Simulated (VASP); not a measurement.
# NiS2 (Fm-3m) in VASP: notebook, part 2 of 2

VASP 6.6.1. The steps go on from the part before.

## 5. Single point, r2SCAN

Contents of POSCAR:

```
NiS2
1.0
    0.0000000000      2.8396653299      2.8396653299
    2.8396653299      0.0000000000      2.8396653299
    2.8396653299      2.8396653299      0.0000000000
Ni S
1 2
Direct
    0.0000000000      0.0000000000      0.0000000000
    0.2500000000      0.2500000000      0.2500000000
    0.7500000000      0.7500000000      0.7500000000
```

Contents of INCAR.step1:

```
PREC = Accurate
ENCUT = 520
ISMEAR = -1
SIGMA = 0.02
LREAL = False
LASPH = True
NELM = 60
NBANDS = 18
GGA = PE
ALGO = Normal
EDIFF = 1E-4
LWAVE = True
LCHARG = False
```

Contents of INCAR.step2:

```
PREC = Accurate
ENCUT = 520
EDIFF = 1E-6
ISMEAR = -1
SIGMA = 0.02
LREAL = False
LASPH = True
NELM = 60
ALGO = Normal
ISIF = 2
LWAVE = False
LCHARG = False
METAGGA = R2SCAN
LMIXTAU = True
NBANDS = 18
ISTART = 1
```

Contents of KPOINTS:

```
Automatic mesh
0
Gamma
  6 6 6
```

Command:

```console
$ cat potpaw_PBE.64/Ni/POTCAR potpaw_PBE.64/S/POTCAR > POTCAR
$ cp INCAR.step1 INCAR
$ mpirun -np 1 vasp_std > vasp.out
$ cp INCAR.step2 INCAR
$ mpirun -np 1 vasp_std > vasp.out
```

It took 62 s on 1 thread of AMD EPYC 7R13 (Zen 3), shared host; peak memory 0.14 GiB.

It converged, with:

* Free energy: -27.2370 eV
* Pressure: -0.2 GPa
* Band gap on the k mesh: zero (bands 11 and 12 overlap by 1.62 eV)

Levels at points of the mesh, in eV from the Fermi level:
```
           k point  band 9  band 10  band 11  band 12  band 13  band 14
(0.00, 0.00, 0.00)   -0.78    -0.78    -0.14    -0.14    -0.14     4.06
(0.50, 0.00, 0.00)   -2.35    -2.35    -1.33    -0.02    -0.02     7.20
(0.50, 0.50, 0.00)   -2.21    -1.50     1.48     1.64     1.64     2.43
```

Caveat: the structure was generated, so it needn't be the stable form of NiS2; the PAW data sets were made with another functional, which shifts forces and pressure a little; the run has no spin polarisation. Spin polarisation is off, so any magnetic state and its effect on volume and gap are missing.

## 6. Single point, r2SCAN

POSCAR is that of step 5.

Contents of INCAR.step1:

```
SYSTEM = NiS2
  ALGO = Normal
  EDIFF = 1E-4
  ENCUT = 520
  GGA = PE
  ISMEAR = -1
  ISYM = 0
  LASPH = .True.
  LCHARG = .False.
  LREAL = .False.
  LWAVE = .True.
  NBANDS = 18
  NELM = 80
  PREC = Accurate
  SIGMA = 0.02
```

Contents of INCAR.step2:

```
SYSTEM = NiS2
  ALGO = Normal
  EDIFF = 1E-6
  ENCUT = 520
  ISIF = 2
  ISMEAR = -1
  ISTART = 1
  ISYM = 0
  LASPH = .True.
  LCHARG = .False.
  LMIXTAU = .True.
  LREAL = .False.
  LWAVE = .False.
  METAGGA = R2SCAN
  NBANDS = 18
  NELM = 80
  PREC = Accurate
  SIGMA = 0.02
```

Contents of KPOINTS:

```
Automatic mesh
0
Gamma
  6 6 6
  0.5 0.5 0.5
```

Potentials or basis: VASP PAW PBE potentials, release 64 (Ni, S).

Command:

```console
$ cat potpaw_PBE.64/Ni/POTCAR potpaw_PBE.64/S/POTCAR > POTCAR
$ cp INCAR.step1 INCAR
$ mpirun -np 1 vasp_std > vasp.out
$ cp INCAR.step2 INCAR
$ mpirun -np 1 vasp_std > vasp.out
```

OUTCAR:

```text
SYSTEM = NiS2
   EDIFF = 1E-6
   ENCUT = 520
   ISIF = 2
   ISMEAR = -1
   ISTART = 1
   ISYM = 0
   LASPH = .True.
   LREAL = .False.
   METAGGA = R2SCAN
   NELM = 80
   PREC = Accurate

 ion  position               nearest neighbor table
   1  0.000  0.000  0.000-   3 2.46   3 2.46   3 2.46   2 2.46   3 2.46   2 2.46   2 2.46   2 2.46

   2  0.250  0.250  0.250-   1 2.46   1 2.46   1 2.46   1 2.46
   3  0.750  0.750  0.750-   1 2.46   1 2.46   1 2.46   1 2.46

IMPORTANT INFORMATION: All symmetrisations will be switched off!
NOSYMM: (Re-)initialisation of all symmetry stuff for point group C_1.

----------------------------------------------------------------------------------------

                                     Primitive cell

  volume of cell :      45.7964

  direct lattice vectors                    reciprocal lattice vectors
     0.000000000  2.839665330  2.839665330    -0.176077087  0.176077087  0.176077087
     2.839665330  0.000000000  2.839665330     0.176077087 -0.176077087  0.176077087
     2.839665330  2.839665330  0.000000000     0.176077087  0.176077087 -0.176077087

  length of vectors
     4.015893222  4.015893222  4.015893222     0.304974461  0.304974461  0.304974461

  position of ions in fractional coordinates (direct lattice)
     0.000000000  0.000000000  0.000000000
     0.250000000  0.250000000  0.250000000
     0.750000000  0.750000000  0.750000000

  ion indices of the primitive-cell ions
   primitive index   ion index
                 1           1
                 2           2
                 3           3

----------------------------------------------------------------------------------------

 KPOINTS: Automatic mesh

Automatic generation of k-mesh.
 Grid dimensions read from file:
 generate k-points for:    6    6    6

 Generating k-lattice:

  Cartesian coordinates                     Fractional coordinates (reciprocal lattice)
    -0.029346181  0.029346181  0.029346181     0.166666667  0.000000000  0.000000000
     0.029346181 -0.029346181  0.029346181     0.000000000  0.166666667  0.000000000
     0.029346181  0.029346181 -0.029346181     0.000000000  0.000000000  0.166666667

  Length of vectors
     0.050829077  0.050829077  0.050829077

  Shift w.r.t. Gamma in fractional coordinates (k-lattice)
     0.500000000  0.500000000  0.500000000

 Subroutine IBZKPT returns following result:
 ===========================================

 Found    432 irreducible k-points:

 Following reciprocal coordinates:
            Coordinates               Weight
  0.083333  0.083333  0.083333      2.000000
  0.083333  0.000000  0.000000      2.000000
  0.000000  0.000000 -0.083333      2.000000
  0.000000  0.083333  0.000000      2.000000
  0.250000  0.083333  0.083333      2.000000
  0.083333  0.250000  0.083333      2.000000
[... 16 lines left out ...]
  0.000000  0.333333 -0.083333      2.000000
  0.333333  0.000000 -0.083333      2.000000
 [... further k-points ...]
   k-points           NKPTS =    432   k-points in BZ     NKDIM =    432   number of bands    NBANDS=     18
   number of dos      NEDOS =    301   number of ions     NIONS =      3
   total plane-waves  NPLWV =  27000
   dimension x,y,z NGX =    30 NGY =   30 NGZ =   30
   dimension x,y,z NGXF=    60 NGYF=   60 NGZF=   60
   ions per type =               1   2
   NGX,Y,Z   is equivalent  to a cutoff of  12.42, 12.42, 12.42 a.u.
   NGXF,Y,Z  is equivalent  to a cutoff of  24.84, 24.84, 24.84 a.u.
 SYSTEM =  NiS2
   PREC   = accura    normal or accurate (medium, high low for compatibility)
   ISTART =      1    job   : 0-new  1-cont  2-samecut
   ICHARG =      0    charge: 1-file 2-atom 10-const
   ISPIN  =      1    spin polarized calculation?
   LNONCOLLINEAR =      F non collinear calculations
   LSORBIT =      F    spin-orbit coupling
   LASPH  =      T    aspherical Exc in radial PAW
   ENCUT  =  520.0 eV  38.22 Ry    6.18 a.u.   7.47  7.47  7.47*2*pi/ulx,y,z
   NELM   =     80;   NELMIN=  2; NELMDL=  0     # of ELM steps
   EDIFF  = 0.1E-05   stopping-criterion for ELM
   LREAL  =      F    real-space projection
   EDIFFG = 0.1E-04   stopping-criterion for IOM
   NSW    =      0    number of steps for IOM
   IBRION =     -1    ionic relax: 0-MD 1-quasi-New 2-CG
   NFREE  =      0    steps in history (QN), initial steepest desc. (CG)
   ISIF   =      2    stress and relaxation
   ISYM   =      0    0-nonsym 1-usesym 2-fastsym
   POTIM  = 0.5000    time-step for ionic-motion
   TEBEG  =    0.0;   TEEND  =   0.0 temperature during run
   PSTRESS=    0.0 pullay stress
   NELECT =      22.0000    total number of electrons
   NUPDOWN=      -1.0000    fix difference up-down
   EMIN   =  10.00;   EMAX   =-10.00  energy-range for DOS
   EFERMI =   0.00;   METHOD = LEGACY
   ISMEAR =    -1;   SIGMA  =   0.02  broadening in eV -4-tet -1-fermi 0-gaus
   EFERMI_NEDOS =   21; number of points for ismear=-14 and -15
   IALGO  =     38    algorithm
   IMIX   =      4    mixing-type and parameters
     AMIX     =   0.40;   BMIX     =  1.00
     AMIX_MAG =   1.60;   BMIX_MAG =  1.00
  volume/ion in A,a.u.               =      15.27       103.02
  Fermi-wavevector in a.u.,A,eV,Ry     =   1.282149  2.422911 22.366707  1.643907
  Thomas-Fermi vector in A             =   2.414478
   LORBIT       =      0    0 simple, 1 ext, 2 COOP (PROOUT), +10 PAW based schemes
   METAGGA = R2SCAN    functional components
   LHFCALC =     F    Hartree Fock is set to
   AEXX    =    0.0000 exact exchange contribution
   IVDW    =     0    specifies the selected vdW correction
   LEPSILON=     F    determine dielectric tensor
   LRPA    =     F    only Hartree local field effects (RPA)
 non-spin polarized calculation
  energy-cutoff  :      520.00
  volume of cell :       45.80
 maximum number of plane-waves:      1248
 NGX is ok and might be reduce to    30
   NGX = 15   NGY = 15   NGZ = 15

 number of electron      21.9999997 magnetization

 Free energy of the ion-electron system (eV)
  ---------------------------------------------------
  ext. energy  EPLUGINS =         0.00000000
  ---------------------------------------------------
  free energy    TOTEN  =       -27.23976926 eV

  energy without entropy =      -27.23371308  energy(sigma->0) =      -27.23674117

 E-fermi :   7.6131     XC(G=0): -11.7736

 val. band max:        7.5837528606   @ k =   0.1667   0.4167   0.1667
 cond. band min:       7.6229196770   @ k =  -0.1667   0.0833  -0.1667
 fundamental gap:      0.0391668164
 Fermi energy:         7.6130596457

 k-point     1 :       0.0833    0.0833    0.0833
  band No.  band energies     occupation
      1      -9.3482      2.00000
      2      -3.7508      2.00000
      3       1.7056      2.00000
      4       1.7056      2.00000
      5       1.8486      2.00000
      6       5.0364      2.00000
[... 10 lines left out ...]
     17      14.0977      0.00000
     18      15.4336      0.00000

 k-point     2 :       0.0833    0.0000    0.0000
  band No.  band energies     occupation
      1      -9.3482      2.00000
      2      -3.7508      2.00000
      3       1.7056      2.00000
      4       1.7056      2.00000
      5       1.8486      2.00000
      6       5.0364      2.00000
[... 10 lines left out ...]
     17      14.0977      0.00000
     18      15.4336      0.00000

 k-point     3 :       0.0000    0.0000   -0.0833
  band No.  band energies     occupation
      1      -9.3482      2.00000
      2      -3.7508      2.00000
      3       1.7056      2.00000
      4       1.7056      2.00000
      5       1.8486      2.00000
      6       5.0364      2.00000
[... 412 lines left out ...]
 k-point    23 :       0.0000    0.3333   -0.0833
  band No.  band energies     occupation
      1      -8.0481      2.00000
      2      -5.8130      2.00000
      3       1.7396      2.00000
      4       2.5618      2.00000
      5       3.1944      2.00000
      6       3.6854      2.00000
[... 10 lines left out ...]
     17      16.5161      0.00000
     18      18.0937      0.00000

 k-point    24 :       0.3333    0.0000   -0.0833
  band No.  band energies     occupation
      1      -8.0481      2.00000
      2      -5.8130      2.00000
      3       1.7396      2.00000
      4       2.5618      2.00000
      5       3.1944      2.00000
      6       3.6854      2.00000
[... 10 lines left out ...]
     17      16.5161      0.00000
     18      18.0937      0.00000

 [... further k-points ...]

------------------------ aborting loop because EDIFF is reached ----------------------------------------

  FORCE on cell =-STRESS in cart. coord.  units (eV):
  Direction    XX          YY          ZZ          XY          YZ          ZX
  --------------------------------------------------------------------------------------
  -------------------------------------------------------------------------------------
  Total       -0.0262640     -0.0262614     -0.0262463     -0.0001790     -0.0001789     -0.0001778
  in kB       -0.9188414     -0.9187494     -0.9182200     -0.0062635     -0.0062587     -0.0062218
  external PRESSURE =      -0.9186036 kB  Pullay stress =       0.0000000 kB

 VOLUME and BASIS-vectors are now :
 -----------------------------------------------------------------------------
  energy-cutoff  :      520.00
  volume of cell :       45.80
      direct lattice vectors                 reciprocal lattice vectors
     0.000000000  2.839665330  2.839665330    -0.176077087  0.176077087  0.176077087
     2.839665330  0.000000000  2.839665330     0.176077087 -0.176077087  0.176077087
     2.839665330  2.839665330  0.000000000     0.176077087  0.176077087 -0.176077087

 POSITION                                       TOTAL-FORCE (eV/Angst)
 -----------------------------------------------------------------------------------
      0.00000      0.00000      0.00000        -0.000002     -0.000000      0.000000
      1.41983      1.41983      1.41983         0.000030      0.000028      0.000029
      4.25950      4.25950      4.25950        -0.000028     -0.000028     -0.000030
 -----------------------------------------------------------------------------------
    total drift:                                0.000000     -0.000000      0.000000

  FREE ENERGIE OF THE ION-ELECTRON SYSTEM (eV)
  ---------------------------------------------------
  free  energy   TOTEN  =       -27.2397692649 eV

  energy  without entropy=      -27.2337130759  energy(sigma->0) =      -27.23674117
```

Wall time 19 min (1 thread of AMD EPYC 7R13 (Zen 3), shared host); peak memory 0.4 GiB.

Results:

| Quantity | Value |
| --- | --- |
| Free energy | -27.2398 eV |
| Pressure | -0.1 GPa |
| Band gap on the k mesh | zero (bands 11 and 12 overlap by 1.33 eV) |

Caveat: the structure was generated, so it needn't be the stable form of NiS2; the PAW data sets were made with another functional, which shifts forces and pressure a little; the run has no spin polarisation. With open d or f shells a metallic result of r2SCAN can be an artefact of self-interaction; +U or a hybrid may open a gap.

## 7. Summary

| k mesh | smearing | gap on the mesh (eV) | pressure (GPa) |
| --- | --- | --- | --- |
| 6 × 6 × 6 | gaussian 0.001 eV | none | -0.3 |
| 6 × 6 × 6 | fermi-dirac 0.001 eV | none | -0.3 |
| 6 × 6 × 6 | gaussian 0.05 eV | none | -0.2 |
| 6 × 6 × 6 | fermi-dirac 0.02 eV | none | -0.2 |
| 6 × 6 × 6, shifted | fermi-dirac 0.02 eV | none | -0.1 |

Alike in all rows: task single point; level r2SCAN; potentials or basis VASP PAW PBE potentials, release 64 (Ni, S); no spin polarisation; cell as given; cutoff (eV) 520.

Caveats: the structure was generated, so it needn't be the stable form of NiS2; the PAW data sets were made with another functional, which shifts forces and pressure a little; the run has no spin polarisation.

Absolute energies hang on the potentials; compare differences alone.

The gap in the log of VASP goes by the Fermi energy; the results here count the filled bands.